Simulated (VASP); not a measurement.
OSZICAR of a VASP run on Tc (hcp):

**OSZICAR**
```
       N       E                     dE             d eps       ncg     rms          rms(c)
DAV:   1     0.294387045953E+03    0.29439E+03   -0.14743E+04  2996   0.158E+03
DAV:   2    -0.109992099259E+02   -0.30539E+03   -0.30428E+03  3240   0.485E+02
DAV:   3    -0.220473261356E+02   -0.11048E+02   -0.10687E+02  4014   0.940E+01
DAV:   4    -0.221585019168E+02   -0.11118E+00   -0.10906E+00  3214   0.104E+01
DAV:   5    -0.221613080531E+02   -0.28061E-02   -0.28027E-02  4108   0.102E+00    0.215E+01
DAV:   6    -0.207733199295E+02    0.13880E+01   -0.38407E+00  3264   0.223E+01    0.593E+00
DAV:   7    -0.206347971858E+02    0.13852E+00   -0.68818E-01  3528   0.806E+00    0.758E-01
DAV:   8    -0.206265324596E+02    0.82647E-02   -0.17199E-02  3522   0.136E+00    0.286E-01
DAV:   9    -0.206263575512E+02    0.17491E-03   -0.18235E-03  3962   0.324E-01    0.304E-02
DAV:  10    -0.206263701086E+02   -0.12557E-04   -0.23269E-04  3476   0.854E-02    0.227E-02
DAV:  11    -0.206264094312E+02   -0.39323E-04   -0.42716E-04  3070   0.288E-02    0.985E-03
DAV:  12    -0.206264252414E+02   -0.15810E-04   -0.15141E-04  1836   0.143E-02    0.304E-03
DAV:  13    -0.206264381259E+02   -0.12885E-04   -0.13167E-04  1620   0.906E-03    0.149E-03
DAV:  14    -0.206264532743E+02   -0.15148E-04   -0.15322E-04  1596   0.432E-03    0.265E-03
DAV:  15    -0.206264729717E+02   -0.19697E-04   -0.19699E-04  1578   0.439E-03    0.360E-03
DAV:  16    -0.206264851889E+02   -0.12217E-04   -0.12240E-04  1578   0.231E-03    0.490E-03
DAV:  17    -0.206264981392E+02   -0.12950E-04   -0.12960E-04  1536   0.225E-03    0.576E-03
DAV:  18    -0.206265112446E+02   -0.13105E-04   -0.13120E-04  1524   0.168E-03    0.706E-03
DAV:  19    -0.206265272343E+02   -0.15990E-04   -0.16024E-04  1494   0.199E-03    0.831E-03
DAV:  20    -0.206265447047E+02   -0.17470E-04   -0.17543E-04  1488   0.265E-03    0.984E-03
DAV:  21    -0.206265635444E+02   -0.18840E-04   -0.18876E-04  1488   0.284E-03    0.112E-02
DAV:  22    -0.206265809591E+02   -0.17415E-04   -0.17492E-04  1488   0.247E-03    0.126E-02
DAV:  23    -0.206266028550E+02   -0.21896E-04   -0.21877E-04  1488   0.212E-03    0.149E-02
DAV:  24    -0.206266263068E+02   -0.23452E-04   -0.23477E-04  1488   0.277E-03    0.166E-02
DAV:  25    -0.206266458491E+02   -0.19542E-04   -0.19540E-04  1488   0.234E-03    0.181E-02
DAV:  26    -0.206266684751E+02   -0.22626E-04   -0.22655E-04  1488   0.179E-03    0.205E-02
DAV:  27    -0.206266806351E+02   -0.12160E-04   -0.12173E-04  1476   0.354E-03    0.207E-02
DAV:  28    -0.206267094423E+02   -0.28807E-04   -0.28889E-04  1488   0.116E-03    0.248E-02
DAV:  29    -0.206267385876E+02   -0.29145E-04   -0.29157E-04  1488   0.344E-03    0.256E-02
DAV:  30    -0.206267768993E+02   -0.38312E-04   -0.38408E-04  1488   0.171E-03    0.310E-02
DAV:  31    -0.206268078599E+02   -0.30961E-04   -0.30664E-04  1482   0.534E-03    0.315E-02
DAV:  32    -0.206268496865E+02   -0.41827E-04   -0.41802E-04  1488   0.158E-03    0.374E-02
DAV:  33    -0.206268792587E+02   -0.29572E-04   -0.29325E-04  1476   0.638E-03    0.377E-02
DAV:  34    -0.206269006083E+02   -0.21350E-04   -0.21392E-04  1488   0.157E-03    0.405E-02
DAV:  35    -0.206269139160E+02   -0.13308E-04   -0.13497E-04  1476   0.411E-03    0.405E-02
DAV:  36    -0.206269473619E+02   -0.33446E-04   -0.33483E-04  1488   0.806E-04    0.446E-02
DAV:  37    -0.206269637447E+02   -0.16383E-04   -0.16465E-04  1476   0.469E-03    0.446E-02
DAV:  38    -0.206269693468E+02   -0.56020E-05   -0.56817E-05  1488   0.587E-04    0.453E-02
DAV:  39    -0.206269723906E+02   -0.30438E-05   -0.31942E-05  1476   0.188E-03    0.452E-02
DAV:  40    -0.206269726953E+02   -0.30464E-06   -0.85625E-06  1488   0.100E-03
   1 F= -.20626973E+02 E0= -.20627225E+02  d E =0.755429E-03
```

Problem. Which electronic solver shows in the log?

Solution. It is blocked Davidson (ALGO = Normal, or the opening steps of other solvers). The INCAR had ALGO = Normal.

Problem. Can the final energy be trusted as converged?

Solution. No. The energy change met the stopping criterion, but the highest band is occupied at some k-points, so NBANDS = 14 leaves out states that should be filled. The charge residual rms(c) also grows from step 13 on instead of falling. The settings were EDIFF = 1E-6, NELM = 100 (PBE GGA, plane waves, VASP's PBE PAW potentials (set 64)).

The compound is Tc in the hcp structure. The cell was not relaxed at this level. The run is one of a series of settings (NBANDS = 14 against the base run), some of them coarse on purpose. VASP warned that the highest band is occupied, so more bands are needed.
